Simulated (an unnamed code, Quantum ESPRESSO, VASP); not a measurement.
CoGe (P2_13, 8 atoms in the cell) computed with different codes at matched settings

Self-consistent single point, at a second geometry (lattice scaled by 0.98). First geometry:

```
CELL_PARAMETERS angstrom
      4.57947     0.00000     0.00000
      0.00000     4.57947     0.00000
      0.00000     0.00000     4.57947
ATOMIC_POSITIONS crystal
  Co 0.13683 0.13683 0.13683
  Co 0.36317 0.86317 0.63683
  Co 0.63683 0.36317 0.86317
  Co 0.86317 0.63683 0.36317
  Ge 0.83981 0.83981 0.83981
  Ge 0.66019 0.16019 0.33981
  Ge 0.33981 0.66019 0.16019
  Ge 0.16019 0.33981 0.66019
```

Shared settings, as the unnamed code writes them: kpoints.mp_grid.grid = 5 5 5; scf.occupations.method = gaussian; scf.occupations.width = 0.1 eV. Potentials and cutoffs stand in the table.

```
code                                                     model  ΔF from the first geometry (meV/atom)  pressure (GPa)  largest force (eV/Å)  cutoff
----------------  --------------------------------------------  -------------------------------------  --------------  --------------------  ------
VASP                PBEsol, VASP's PBE PAW potentials (set 64)                                   23.8           11.36                 0.293  300 eV
Quantum ESPRESSO  PBEsol, PSlibrary PAW (PBE) pseudopotentials                                   37.1           15.45                 0.378   50 Ry
unnamed                PBEsol, default PAW files made with PBE                                   22.9           12.32                 0.281  420 eV
```

For VASP (by 1.2 GPa) and Quantum ESPRESSO (by 0.6 GPa) the energy change implies a higher mean pressure, against the two pressures, than for the other programs: a sign of finite-basis (Pulay) stress.

Size of the force on each atom (eV/Å): Sizes of forces hide their directions.

| code | Co1 | Co2 | Co3 | Co4 | Ge5 | Ge6 | Ge7 | Ge8 |
|---|---|---|---|---|---|---|---|---|
| VASP | 0.293 | 0.293 | 0.293 | 0.293 | 0.109 | 0.109 | 0.109 | 0.109 |
| Quantum ESPRESSO | 0.378 | 0.378 | 0.378 | 0.378 | 0.163 | 0.163 | 0.163 | 0.163 |
| unnamed code | 0.281 | 0.281 | 0.281 | 0.281 | 0.111 | 0.111 | 0.111 | 0.111 |

On the unnamed code's run: spin polarisation is off.

The spread over the programs that give each value: ΔF from the first geometry within 14.2 meV/atom; pressure within 4.09 GPa; largest force within 0.097 eV/Å.

The unnamed code's pressure is given at a fixed set of plane waves, as the other plane-wave codes print theirs; with its correction for the finite basis it is 12.43 GPa. In the pressure, Quantum ESPRESSO (by 3.13) lies more than 1 GPa from the median of the plane-wave programs. In the force vectors, Quantum ESPRESSO (by 0.085) lies more than 0.08 eV/Å from the median of the plane-wave programs. The potentials aren't alike: Quantum ESPRESSO's Ge keeps its 3d electrons in the frozen core, while VASP's treats them as valence, so these gaps can't be put down to the programs themselves.

VASP's run is marked for a possible Pulay error in its stress at this cutoff; no cutoff test was made.

The starting cell comes from a database of computed structures (which also holds hypothetical and non-ambient phases and stackings), without a prior relaxation at this level. For this run, on top of that: lattice scaled by 0.98.

Left out of this page: GPAW, CP2K, Elk and FLEUR (not drawn, or without a comparable value).

Keys are those of the unnamed code.
